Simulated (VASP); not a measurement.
All values below come from PBE GGA, VASP's PBE PAW potentials (set 64) (plane waves; VASP).

VASP ran on this input.

### POSCAR
```
Ga8As7P
1
    0.0000000000     5.7099970133     5.7099970133
    5.7099970133     0.0000000000     5.7099970133
    5.7099970133     5.7099970133     0.0000000000
Ga As P
8 7 1
Direct
  0.0024195915   0.9927412254   0.0024195915
  0.0003261871   0.9998912709   0.4998912709
  0.0024195915   0.5024195915   0.0024195915
  0.0024195915   0.5024195915   0.4927412254
  0.4998912709   0.9998912709   0.0003261871
  0.4998912709   0.9998912709   0.4998912709
  0.4927412254   0.5024195915   0.0024195915
  0.4998912709   0.5003261871   0.4998912709
  0.1249657097   0.1250342903   0.1249657097
  0.1249657097   0.1250342903   0.6250342903
  0.1249657097   0.6249657097   0.6250342903
  0.6250342903   0.1250342903   0.1249657097
  0.6250000000   0.1250000000   0.6250000000
  0.6250342903   0.6249657097   0.1249657097
  0.6250342903   0.6249657097   0.6250342903
  0.1250000000   0.6250000000   0.1250000000
```

INCAR:
```
SIGMA = 0.05   ! width (eV)
EDIFF = 1E-6   ! SCF stop (eV)
ENCUT = 400   ! plane-wave cut-off (eV)
LCHARG = .FALSE.
SYSTEM = Ga8As7P
LREAL = Auto   ! projection in real space or not
ISMEAR = 0   ! Gaussian
NELM = 100   ! most electronic steps
LASPH = .TRUE.
LMAXMIX = 4   ! l cut-off of mixed one-centre charges
GGA = PE   ! PBE
LWAVE = .TRUE.
PREC = Accurate
ALGO = Normal   ! blocked Davidson
```

File KPOINTS:
```
K-points
0
Gamma
  4 4 4
```

POTCAR, in this order: Ga_d As P (PBE.64 set). Program: vasp_std.

The resulting files:

### OUTCAR
```
 ion  position               nearest neighbor table
   1  0.002  0.993  0.002-  16 2.42  12 2.49  10 2.49   9 2.49
   2  0.000  1.000  0.500-   9 2.47  11 2.47  10 2.47  13 2.47
   3  0.002  0.502  0.002-  16 2.42  11 2.49  14 2.49   9 2.49
   4  0.002  0.502  0.493-  16 2.42  15 2.49  10 2.49  11 2.49
   5  0.500  1.000  0.000-   9 2.47  14 2.47  12 2.47  13 2.47
   6  0.500  1.000  0.500-  10 2.47  12 2.47  15 2.47  13 2.47
   7  0.493  0.502  0.002-  16 2.42  15 2.49  12 2.49  14 2.49
   8  0.500  0.500  0.500-  11 2.47  14 2.47  15 2.47  13 2.47
   9  0.125  0.125  0.125-   2 2.47   5 2.47   3 2.49   1 2.49
  10  0.125  0.125  0.625-   6 2.47   2 2.47   4 2.49   1 2.49
  11  0.125  0.625  0.625-   2 2.47   8 2.47   3 2.49   4 2.49
  12  0.625  0.125  0.125-   6 2.47   5 2.47   1 2.49   7 2.49
  13  0.625  0.125  0.625-   2 2.47   8 2.47   5 2.47   6 2.47
  14  0.625  0.625  0.125-   5 2.47   8 2.47   3 2.49   7 2.49
  15  0.625  0.625  0.625-   6 2.47   8 2.47   7 2.49   4 2.49
  16  0.125  0.625  0.125-   1 2.42   4 2.42   7 2.42   3 2.42
  LATTYP: Found a face centered cubic cell.
 ALAT       =    11.4199940266
 Subroutine PRICEL returns:
 Original cell was already a primitive cell.
 Subroutine GETGRP returns: Found 24 space group operations
The static configuration has the point symmetry C_3v.
 The point group associated with its full space group is T_d .
The dynamic configuration has the point symmetry C_3v.
 Subroutine INISYM returns: Found 24 space group operations
 Subroutine IBZKPT returns following result:
 Found      8 irreducible k-points:

 Following reciprocal coordinates:
            Coordinates               Weight
  0.000000  0.000000  0.000000      1.000000
  0.250000  0.000000  0.000000      8.000000
  0.500000  0.000000  0.000000      4.000000
  0.250000  0.250000  0.000000      6.000000
  0.500000  0.250000  0.000000     24.000000
 -0.250000  0.250000  0.000000     12.000000
  0.500000  0.500000  0.000000      3.000000
 -0.250000  0.500000  0.250000      6.000000
   k-points           NKPTS =      8   k-points in BZ     NKDIM =      8   number of bands    NBANDS=     86
   number of dos      NEDOS =    301   number of ions     NIONS =     16
   total plane-waves  NPLWV = 157464
   dimension x,y,z NGX =    54 NGY =   54 NGZ =   54
   dimension x,y,z NGXF=   108 NGYF=  108 NGZF=  108
   ions per type =               8   7   1
   PREC   = accura    normal or accurate (medium, high low for compatibility)
   ISTART =      0    job   : 0-new  1-cont  2-samecut
   ICHARG =      2    charge: 1-file 2-atom 10-const
   ISPIN  =      1    spin polarized calculation?
   LNONCOLLINEAR =      F non collinear calculations
   LSORBIT =      F    spin-orbit coupling
   INIWAV =      1    electr: 0-lowe 1-rand  2-diag
   ENCUT  =  400.0 eV  29.40 Ry    5.42 a.u.  13.17 13.17 13.17*2*pi/ulx,y,z
   NELM   =    100;   NELMIN=  2; NELMDL= -5     # of ELM steps
   EDIFF  = 0.1E-05   stopping-criterion for ELM
   LREAL  =      T    real-space projection
   NLSPLINE    = F    spline interpolate recip. space projectors
   LMAXMIX     =    4 max onsite mixed and CHGCAR
   VOSKOWN=      0    Vosko Wilk Nusair interpolation
   EDIFFG = 0.1E-04   stopping-criterion for IOM
   NSW    =      0    number of steps for IOM
   NBLOCK =      1;   KBLOCK =      1    inner block; outer block
   IBRION =     -1    ionic relax: 0-MD 1-quasi-New 2-CG
   NFREE  =      0    steps in history (QN), initial steepest desc. (CG)
   ISIF   =      2    stress and relaxation
   ISYM   =      2    0-nonsym 1-usesym 2-fastsym
   TEIN   =    0.0    initial temperature
   TEBEG  =    0.0;   TEEND  =   0.0 temperature during run
   SMASS  =  -3.00    Nose mass-parameter (am)
   PSTRESS=    0.0 pullay stress
   NELECT =     144.0000    total number of electrons
   EFERMI =   0.00;   METHOD = LEGACY
   ISMEAR =     0;   SIGMA  =   0.05  broadening in eV -4-tet -1-fermi 0-gaus
   IALGO  =     38    algorithm
   LDIAG  =      T    sub-space diagonalisation (order eigenvalues)
...
```

File OSZICAR:
```
       N       E                     dE             d eps       ncg     rms          rms(c)
DAV:   1     0.137302376589E+04    0.13730E+04   -0.53699E+04  1460   0.203E+03
DAV:   2     0.210184725407E+03   -0.11628E+04   -0.11229E+04  1464   0.584E+02
DAV:   3    -0.448226194323E+02   -0.25501E+03   -0.23947E+03  1624   0.188E+02
DAV:   4    -0.670704040394E+02   -0.22248E+02   -0.21830E+02  1672   0.545E+01
DAV:   5    -0.682467991428E+02   -0.11764E+01   -0.11687E+01  1794   0.130E+01    0.843E+00
DAV:   6    -0.670611446109E+02    0.11857E+01   -0.25819E+00  1980   0.122E+01    0.480E+00
DAV:   7    -0.669430788150E+02    0.11807E+00   -0.12694E+00  1604   0.433E+00    0.178E+00
DAV:   8    -0.669470743510E+02   -0.39955E-02   -0.21714E-01  1736   0.786E+00    0.300E-01
DAV:   9    -0.669509741877E+02   -0.38998E-02   -0.48828E-02  1600   0.197E+00    0.166E-01
DAV:  10    -0.669515668257E+02   -0.59264E-03   -0.11628E-02  1912   0.773E-01    0.973E-02
DAV:  11    -0.669524666855E+02   -0.89986E-03   -0.29143E-03  1738   0.261E-01    0.372E-02
DAV:  12    -0.669526155424E+02   -0.14886E-03   -0.43561E-04  1632   0.167E-01    0.169E-02
DAV:  13    -0.669526232033E+02   -0.76609E-05   -0.96165E-05  1620   0.854E-02    0.107E-02
DAV:  14    -0.669526307695E+02   -0.75662E-05   -0.34929E-05  1520   0.411E-02    0.432E-03
DAV:  15    -0.669526311146E+02   -0.34504E-06   -0.72977E-06  1560   0.303E-02
   1 F= -.66952631E+02 E0= -.66952631E+02  d E =-.286372E-07
```

File OUTCAR:
```
------------------------ aborting loop because EDIFF is reached ----------------------------------------
  FORCE on cell =-STRESS in cart. coord.  units (eV):
  Direction    XX          YY          ZZ          XY          YZ          ZX
  --------------------------------------------------------------------------------------
  Total        0.2233134      0.2233134      0.2233134      0.0000000     -0.0000000      0.0000000
  in kB        0.9609210      0.9609210      0.9609210      0.0000000     -0.0000000      0.0000000
  external PRESSURE =       0.9609210 kB  Pullay stress =       0.0000000 kB
  volume of cell :      372.34
      direct lattice vectors                 reciprocal lattice vectors
     0.000000000  5.709997013  5.709997013    -0.087565720  0.087565720  0.087565720
     5.709997013  0.000000000  5.709997013     0.087565720 -0.087565720  0.087565720
     5.709997013  5.709997013  0.000000000     0.087565720  0.087565720 -0.087565720
 POSITION                                       TOTAL-FORCE (eV/Angst)
 -----------------------------------------------------------------------------------
      5.68237      0.02763      5.68237        -0.010484      0.010484     -0.010484
      8.56375      2.85624      5.71124        -0.006125      0.006125      0.006125
      2.88263      0.02763      2.88263         0.010484      0.010484      0.010484
      5.68237      2.82737      2.88263        -0.010484     -0.010484      0.010484
      5.71124      2.85624      8.56375         0.006125      0.006125     -0.006125
      8.56375      5.70876      8.56375        -0.006125     -0.006125     -0.006125
      2.88263      2.82737      5.68237         0.010484     -0.010484     -0.010484
      5.71124      5.70876      5.71124         0.006125     -0.006125      0.006125
      1.42750      1.42711      1.42750         0.000000     -0.009441      0.000000
      4.28289      4.28250      1.42750         0.009441      0.000000      0.000000
      7.13750      4.28250      4.28211         0.000000      0.000000     -0.009441
      1.42750      4.28250      4.28289         0.000000      0.000000      0.009441
      4.28250      7.13750      4.28250         0.000000      0.000000      0.000000
      4.28211      4.28250      7.13750        -0.009441      0.000000      0.000000
      7.13750      7.13789      7.13750         0.000000      0.009441      0.000000
      4.28250      1.42750      4.28250         0.000000      0.000000      0.000000
 -----------------------------------------------------------------------------------
    total drift:                                0.000038      0.000038      0.000034
  FREE ENERGIE OF THE ION-ELECTRON SYSTEM (eV)
  ---------------------------------------------------
  free  energy   TOTEN  =       -66.9526311146 eV

  energy  without entropy=      -66.9526310859  energy(sigma->0) =      -66.95263110
```
(Selected blocks of OUTCAR.)
